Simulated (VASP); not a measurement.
Here is the system:

```
CELL_PARAMETERS angstrom
      0.00000     3.24450     3.24450
      3.24450     0.00000     3.24450
      3.24450     3.24450     0.00000
ATOMIC_POSITIONS crystal
  Sn 0.98921 0.01079 0.02620
  Sn 0.25000 0.25000 0.25000
```

Calculation: PBE GGA, VASP's PBE PAW potentials (set 64) (plane waves; VASP 6.6.1). Numerical set-up: 400 eV cut-off, 5×5×5 Γ-centred mesh, Gaussian smearing of 0.050 eV, potentials Sn_d.

Task: The ions are relaxed. Predict the relaxed structure.

Result: 
```
CELL_PARAMETERS angstrom
      0.00000     3.24450     3.24450
      3.24450     0.00000     3.24450
      3.24450     3.24450     0.00000
ATOMIC_POSITIONS crystal
  Sn 0.99451 0.00523 0.01315
  Sn 0.24470 0.25555 0.26305
```
Space group Fd-3m (227), at a tolerance of 0.03 Å.

Task: How much energy does the relaxation gain?

Result: The energy (σ→0) changes by -32.3 meV/atom, in 6 ionic steps.

The compound is Sn in the diamond structure, grey tin, stable below 13 °C. In the starting cell atoms are displaced from their ideal sites. This run relaxes the ions in a fixed cell. The displaced start keeps only inversion symmetry, which doesn't restrict how the two atoms move against each other. The k-mesh is coarse (spacing up to 0.34 per Å, 2π included), so the numbers may not be converged in it.
